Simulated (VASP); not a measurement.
All values below come from PBE GGA, VASP's PBE PAW potentials (set 64) (plane waves; VASP).

VASP ran on this input.

### KPOINTS
```
Automatic mesh
0
Gamma
1 1 1
0 0 0
```

### INCAR
```
ALGO = Fast
EDIFF = 1E-6
ENCUT = 400
GGA = PE
ISMEAR = 0
ISPIN = 2
ISYM = 0
LASPH = T
LCHARG = F
LHYPERFINE = T
LMAXMIX = 4
LORBIT = 11
LREAL = Auto
LWAVE = F
MAGMOM = 63*0.0317
NELECT = 254.0
NELM = 100
NELMIN = 4
NUPDOWN = 2
PREC = Normal
SIGMA = 0.05
SYSTEM = Ga31As31Si
```

### POSCAR
```
Ga31As31Si
1
   11.5222104216     0.0000000000     0.0000000000
    0.0000000000    11.5222104216     0.0000000000
    0.0000000000     0.0000000000    11.5222104216
Ga As Si
31 31 1
Direct
  0.5048503786   0.0058301050   0.0059272414
  0.7459655249   0.2439747922   0.0035568971
  0.7459939224   0.0032806462   0.2441609286
  0.0016930245   0.0010096720   0.0011158434
  0.2558299980   0.2549391699   0.0057154817
  0.4942377578   0.4960244167   0.0033894083
  0.7492683310   0.7499114477   0.9992705890
  0.2558446024   0.0056757089   0.2547799175
  0.7460110828   0.4959134793   0.2448304208
  0.4944195017   0.0032488520   0.4960337676
  0.7459324239   0.2449825046   0.4956974922
  0.7493836206   0.9997640077   0.7496362067
  0.9998025635   0.4990491115   0.9993562281
  0.2509748983   0.7513861526   0.0009497897
  0.0008603354   0.2505475307   0.2506431209
  0.2533880736   0.4961223657   0.2441225634
  0.5007100829   0.7505784450   0.2505708443
  0.9997746076   0.9995995924   0.4992022690
  0.2533239329   0.2441210348   0.4962940815
  0.4953359259   0.4960167043   0.4958950953
  0.7483717146   0.7498063577   0.4982646149
  0.2511434304   0.0009722330   0.7516048226
  0.5007376131   0.2505698122   0.7507074438
  0.7482886414   0.4979805940   0.7502595766
  0.9993429615   0.7493141426   0.2492769638
  0.0003717441   0.4980764908   0.4981630811
  0.2495415588   0.7496775987   0.4991582034
  0.9991848656   0.2494675766   0.7493643675
  0.2497398288   0.4991593716   0.7494601871
  0.4993802679   0.7492991597   0.7493943645
  0.9998777478   0.7497337363   0.7497801804
  0.6166182914   0.1369299512   0.1372145010
  0.8751072302   0.3726377038   0.1223138207
  0.8750579867   0.1222677224   0.3727193584
  0.1270880878   0.1258313982   0.1258185622
  0.3867810876   0.3667898164   0.1368516502
  0.6229524049   0.6250982944   0.1221806513
  0.8750579143   0.8748787364   0.1242195920
  0.3867038616   0.1366528888   0.3670149713
  0.8730984157   0.6227902636   0.3739567164
  0.6229638953   0.1223996885   0.6249089582
  0.8729213874   0.3739648712   0.6228273958
  0.8750691082   0.1243173288   0.8749933904
  0.1247878969   0.6249446704   0.1242142639
  0.3758078805   0.8768186502   0.1258092237
  0.1268972837   0.3745612713   0.3746822555
  0.3723911065   0.6250016343   0.3728831224
  0.6248077819   0.8763917444   0.3747390708
  0.1248214579   0.1242786166   0.6252116577
  0.3726042685   0.3728268237   0.6249137533
  0.6241204732   0.6229055065   0.6232073869
  0.8744278408   0.8742904155   0.6243608464
  0.3758646480   0.1258360900   0.8769590898
  0.6246904034   0.3744849437   0.8768361845
  0.8744021265   0.6243228338   0.8742716301
  0.1252139232   0.8752404487   0.3745576052
  0.1243224491   0.6243328666   0.6243089551
  0.3742652245   0.8748348865   0.6250627428
  0.1253222770   0.3745615064   0.8750304293
  0.3742367185   0.6249453932   0.8748325966
  0.6245815362   0.8754622536   0.8751384946
  0.1252740639   0.8752153204   0.8752540006
  0.6356910062   0.3857036481   0.3853891309
```

POTCAR, in this order: Ga As Si (PBE.64 set). Program: vasp_gam. Read from the step before: WAVECAR.

What VASP printed:

**OUTCAR**
```
 ion  position               nearest neighbor table
   1  0.505  0.006  0.006-  32 2.50  45 2.52  53 2.52  61 2.54
   2  0.746  0.244  0.004-  32 2.47  33 2.51  43 2.51  54 2.52
   3  0.746  0.003  0.244-  32 2.47  34 2.51  38 2.51  48 2.52
   4  0.002  0.001  0.001-  35 2.49  62 2.50  38 2.50  43 2.50
   5  0.256  0.255  0.006-  36 2.49  53 2.52  35 2.52  59 2.54
   6  0.494  0.496  0.003-  36 2.47  37 2.51  60 2.51  54 2.52
   7  0.749  0.750  0.999-  37 2.49  61 2.49  38 2.50  55 2.50
   8  0.256  0.006  0.255-  39 2.49  45 2.51  35 2.52  56 2.54
   9  0.746  0.496  0.245-  63 2.42  33 2.49  37 2.49  40 2.55
  10  0.494  0.003  0.496-  39 2.47  41 2.51  58 2.51  48 2.52
  11  0.746  0.245  0.496-  63 2.42  41 2.49  34 2.49  42 2.55
  12  0.749  1.000  0.750-  41 2.49  61 2.49  43 2.50  52 2.50
  13  1.000  0.499  0.999-  33 2.49  59 2.49  44 2.50  55 2.50
  14  0.251  0.751  0.001-  45 2.50  62 2.50  60 2.50  44 2.50
  15  0.001  0.251  0.251-  46 2.49  35 2.50  34 2.50  33 2.50
  16  0.253  0.496  0.244-  36 2.47  47 2.51  44 2.51  46 2.52
  17  0.501  0.751  0.251-  48 2.49  45 2.50  37 2.50  47 2.50
  18  1.000  1.000  0.499-  34 2.49  56 2.49  49 2.50  52 2.50
  19  0.253  0.244  0.496-  39 2.47  50 2.51  49 2.51  46 2.52
  20  0.495  0.496  0.496-  63 2.42  47 2.49  50 2.49  51 2.55
  21  0.748  0.750  0.498-  48 2.49  40 2.50  51 2.50  52 2.51
  22  0.251  0.001  0.752-  53 2.49  62 2.50  58 2.50  49 2.50
  23  0.501  0.251  0.751-  54 2.49  53 2.50  50 2.50  41 2.50
  24  0.748  0.498  0.750-  54 2.49  42 2.50  51 2.50  55 2.50
...
```

OSZICAR:
```
       N       E                     dE             d eps       ncg     rms          rms(c)
DAV:   1    -0.248535858827E+03   -0.24854E+03   -0.39004E-05   808   0.126E-02    0.512E-03
RMM:   2    -0.248535857314E+03    0.15132E-05   -0.64316E-06   663   0.438E-03    0.215E-03
RMM:   3    -0.248535857177E+03    0.13659E-06   -0.30171E-06   552   0.225E-03    0.132E-03
RMM:   4    -0.248535857189E+03   -0.12133E-07   -0.42933E-07   396   0.105E-03
   1 F= -.24853586E+03 E0= -.24852176E+03  d E =-.281959E-01  mag=     2.0000
```

### OUTCAR
```
------------------------ aborting loop because EDIFF is reached ----------------------------------------
  FORCE on cell =-STRESS in cart. coord.  units (eV):
  Direction    XX          YY          ZZ          XY          YZ          ZX
  --------------------------------------------------------------------------------------
  Total       19.0437061     18.9960751     18.9588066     -2.2916734     -2.1670568     -2.2067657
  in kB       19.9459464     19.8960588     19.8570245     -2.4002468     -2.2697262     -2.3113164
  external PRESSURE =      19.8996766 kB  Pullay stress =       0.0000000 kB
  volume of cell :     1529.70
      direct lattice vectors                 reciprocal lattice vectors
    11.522210422  0.000000000  0.000000000     0.086788903  0.000000000  0.000000000
     0.000000000 11.522210422  0.000000000     0.000000000  0.086788903  0.000000000
     0.000000000  0.000000000 11.522210422     0.000000000  0.000000000  0.086788903
 POSITION                                       TOTAL-FORCE (eV/Angst)
 -----------------------------------------------------------------------------------
      5.81699      0.06718      0.06829        -0.004659     -0.008089     -0.009773
      8.59517      2.81113      0.04098         0.007198      0.004706     -0.000307
      8.59550      0.03780      2.81327         0.004012     -0.005601      0.006269
      0.01951      0.01163      0.01286         0.000388      0.003017     -0.001661
      2.94773      2.93746      0.06585        -0.010946     -0.005404     -0.005101
      5.69471      5.71530      0.03905         0.005006      0.002162     -0.006901
      8.63323      8.64064     11.51381         0.000633      0.000225     -0.010779
      2.94790      0.06540      2.93563        -0.004758     -0.004738      0.006280
      8.59570      5.71402      2.82099         0.005563      0.009476     -0.005375
      5.69681      0.03743      5.71541        -0.002013     -0.011087      0.003188
      8.59479      2.82274      5.71153         0.007697     -0.000316      0.003421
      8.63456     11.51949      8.63747         0.003520     -0.013614     -0.001862
     11.51994      5.75015     11.51479        -0.004667      0.002994     -0.004271
      2.89179      8.65763      0.01094        -0.000324      0.008495      0.001129
      0.00991      2.88686      2.88796         0.000622     -0.001335      0.000055
      2.91959      5.71643      2.81283        -0.004570      0.002222      0.004397
      5.76929      8.64832      2.88713        -0.001241      0.003339      0.001025
     11.51961     11.51760      5.75191        -0.002062     -0.010025      0.001819
      2.91885      2.81281      5.71840        -0.001582      0.000504     -0.002695
      5.70736      5.71521      5.71381        -0.008756      0.004097      0.005178
      8.62290      8.63943      5.74111         0.001785      0.002995     -0.000027
      2.89373      0.01120      8.66015        -0.001032      0.002733      0.000801
      5.76960      2.88712      8.64981         0.000975     -0.001497      0.001994
      8.62194      5.73784      8.64465         0.007644      0.008840     -0.004966
     11.51464      8.63376      2.87222         0.004605      0.006392     -0.016684
      0.00428      5.73894      5.73994        -0.008926      0.004333      0.005265
      2.87527      8.63794      5.75141        -0.008440      0.003137     -0.000464
     11.51282      2.87442      8.63433         0.008491     -0.016918      0.005384
      2.87755      5.75142      8.63544        -0.009413     -0.001064     -0.003491
      5.75396      8.63358      8.63468        -0.014899      0.011120      0.007920
     11.52080      8.63859      8.63913        -0.002653      0.002428     -0.002509
      7.10481      1.57774      1.58101         0.003672     -0.009365     -0.005640
     10.08317      4.29361      1.40933        -0.002451      0.008903     -0.006373
     10.08260      1.40879      4.29455        -0.001227     -0.001802      0.006000
      1.46434      1.44986      1.44971         0.013914      0.003613      0.001664
      4.45657      4.22623      1.57683         0.007203      0.011468      0.003459
      7.17779      7.20251      1.40779         0.008322     -0.004418     -0.001063
     10.08260     10.08054      1.43128        -0.001919     -0.001095     -0.002511
      4.45568      1.57454      4.22882         0.003688      0.003132      0.002099
     10.06002      7.17592      4.30881         0.004212      0.003681     -0.009451
      7.17792      1.41031      7.20033         0.004881     -0.003410      0.002346
     10.05798      4.30890      7.17635         0.003110     -0.013792      0.005014
     10.08273      1.43241     10.08186         0.001013     -0.009893     -0.001364
      1.43783      7.20074      1.43122         0.002781      0.003172     -0.001990
      4.33014     10.10289      1.44960         0.002613      0.008695     -0.003198
      1.46214      4.31577      4.31717        -0.002483      0.001698     -0.002710
      4.29077      7.20140      4.29644        -0.000536     -0.002113      0.004648
      7.19917     10.09797      4.31782        -0.003597      0.008529     -0.002893
      1.43822      1.43196      7.20382        -0.000085     -0.008429     -0.002508
      4.29322      4.29579      7.20039        -0.007709      0.002942      0.001597
      7.19125      7.17725      7.18073        -0.015840      0.003508      0.002468
     10.07534     10.07376      7.19402         0.002094     -0.011213      0.002707
      4.33079      1.44991     10.10451         0.006500      0.002716      0.014018
      7.19781      4.31489     10.10309        -0.001475      0.006032      0.003393
     10.07505      7.19358     10.07354         0.003125      0.002765     -0.008025
      1.44274     10.08470      4.31573         0.004697     -0.000477     -0.010050
      1.43247      7.19369      7.19342        -0.004623      0.004397      0.006825
      4.31236     10.08003      7.20210         0.000745     -0.000182     -0.005405
      1.44399      4.31578     10.08228         0.003311     -0.005748      0.009019
      4.31203      7.20075     10.08001         0.002223      0.000845      0.002812
      7.19656     10.08726     10.08353        -0.010506     -0.004470      0.004420
      1.44343     10.08442     10.08486        -0.002375     -0.003422     -0.001535
      7.32457      4.44416      4.44053         0.009522      0.000203      0.014968
 -----------------------------------------------------------------------------------
    total drift:                               -0.051822     -0.081996     -0.082697
  FREE ENERGIE OF THE ION-ELECTRON SYSTEM (eV)
  ---------------------------------------------------
  free  energy   TOTEN  =      -248.5358571892 eV

  energy  without entropy=     -248.5076612794  energy(sigma->0) =     -248.52175923

 total charge

# of ion       s       p       d       tot
------------------------------------------
    1        1.082   1.103   0.118   2.303
    2        1.081   1.130   0.123   2.334
    3        1.081   1.130   0.123   2.334
    4        1.078   1.133   0.124   2.336
    5        1.082   1.104   0.118   2.304
    6        1.081   1.129   0.123   2.333
    7        1.076   1.144   0.125   2.346
    8        1.081   1.105   0.118   2.304
    9        1.087   1.180   0.116   2.383
   10        1.081   1.129   0.122   2.333
   11        1.087   1.180   0.116   2.383
   12        1.076   1.144   0.125   2.346
   13        1.076   1.144   0.125   2.345
   14        1.078   1.134   0.124   2.336
   15        1.084   1.135   0.124   2.343
   16        1.081   1.130   0.123   2.334
   17        1.084   1.135   0.124   2.343
   18        1.076   1.144   0.125   2.346
   19        1.081   1.130   0.123   2.334
   20        1.087   1.180   0.116   2.383
   21        1.079   1.135   0.123   2.337
...
```
(Selected blocks of OUTCAR.)

### OUTCAR
```
 val. band max:        2.5559787347   @ k =   0.0000   0.0000   0.0000

 cond. band min:       2.4714359025   @ k =   0.0000   0.0000   0.0000


 Fermi energy:         2.7187358321

 spin component 1

 k-point     1 :       0.0000    0.0000    0.0000
  band No.  band energies     occupation
      1     -10.0242      1.00000
      2      -9.2557      1.00000
      3      -9.2553      1.00000
      4      -9.2387      1.00000
      5      -9.2381      1.00000
      6      -9.2144      1.00000
      7      -9.1174      1.00000
      8      -8.6778      1.00000
      9      -8.6625      1.00000
     10      -8.6619      1.00000
     11      -8.6524      1.00000
     12      -8.6508      1.00000
     13      -8.6505      1.00000
     14      -8.6423      1.00000
     15      -8.6418      1.00000
     16      -8.6417      1.00000
     17      -8.6368      1.00000
     18      -8.6355      1.00000
     19      -8.6206      1.00000
     20      -8.4234      1.00000
     21      -8.4224      1.00000
     22      -8.3112      1.00000
     23      -7.9476      1.00000
     24      -7.9463      1.00000
     25      -7.9412      1.00000
     26      -7.9369      1.00000
     27      -7.8758      1.00000
     28      -7.8691      1.00000
     29      -7.8687      1.00000
     30      -7.6423      1.00000
     31      -7.6405      1.00000
     32      -5.8103      1.00000
     33      -4.3207      1.00000
     34      -4.3033      1.00000
     35      -4.3028      1.00000
     36      -4.1173      1.00000
     37      -4.1074      1.00000
     38      -4.1074      1.00000
     39      -4.0950      1.00000
     40      -4.0941      1.00000
     41      -4.0844      1.00000
     42      -4.0544      1.00000
     43      -4.0539      1.00000
     44      -4.0355      1.00000
     45      -3.7036      1.00000
     46      -3.2440      1.00000
     47      -3.2434      1.00000
     48      -3.2120      1.00000
     49      -3.2117      1.00000
...
```

The cell is charged, with a uniform compensating background.  The supercell is sampled at Γ alone, which is coarse: total energies, pressure and levels can be off, energies of defects by several tenths of an eV.

The cell is a supercell with a defect, built from GaAs (zinc blende): Si_As-vac_Ga, charge -2. Its moment is held at 2 μB (`NUPDOWN = 2`), so this is an imposed triplet, which needn't be the ground state. Each spin channel is filled separately, which is why the printed valence band maximum (spin up) lies above the conduction band minimum (spin down).
